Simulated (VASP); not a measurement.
VASP runs on ZrS$_{2}$ (atoms displaced from the space group 164 structure) share one base input (PBE GGA, plane waves, VASP's PBE PAW potentials (set 64)) and change the settings named in each case.

**INCAR**
```
ALGO = Normal
EDIFF = 1E-6
ENCUT = 400
GGA = PE
ISIF = 2
ISMEAR = 0
LASPH = .True.
LCHARG = .False.
LMAXMIX = 4
LREAL = .False.
LWAVE = .False.
NELM = 100
PREC = Accurate
SIGMA = 0.05
SYSTEM = ZrS2
```

### KPOINTS
```
Automatic
0
G
 6 6 4
```

**POSCAR**
```
ZrS2
1
    1.8009650000    -3.1663220000     0.0000000000
    1.8009650000     3.1663220000     0.0000000000
    0.0000000000     0.0000000000     5.7947140000
Zr S
1 2
Direct
  0.0000000000   0.0000000000   0.0000000000
  0.3333330000   0.6666670000   0.2500000000
  0.6837390000   0.3504050000   0.7500000000
```

POTCAR, in this order: Zr_sv S (PBE.64 set). Program: vasp_std.

```tsv
change	E(σ→0) (eV/atom)	largest force (eV/Å)	gap on the mesh (eV)	−TS (eV)
base run	-7.1170	0.380	0.75	0.0000
NELECT = 23.5	-7.8795	0.489	0.00	-0.0038
NELECT = 23.9	-7.2811	0.404	0.00	-0.0013
NELECT = 23.98	-7.1505	0.387	0.00	-0.0004
NELECT = 24.02	-7.0783	0.389	0.00	-0.0004
NELECT = 24.1	-6.9200	0.433	0.00	-0.0011
NELECT = 24.5	-6.0967	0.700	0.00	0.0000
```
 Charged cells carry a uniform compensating background. Their energies depend on the arbitrary zero of the average potential, so a lower energy with fewer electrons doesn't mean a more stable crystal. The zero −TS at NELECT = 24.5 is an artefact of the coarse k-mesh, on which every state happens to be full or empty; a denser mesh would have partly filled states at the Fermi level.

Left out are runs that ran out of time, are held back, or changed the cell or the kind of run, fixed moments of cells without a moment, rows past the twelfth, gaps on odd meshes, pressures of charged cells and columns that move by less than the noise.

The compound is ZrS2 in the 1T layered structure. The cell was not relaxed at this level, it is distorted from the ideal structure.
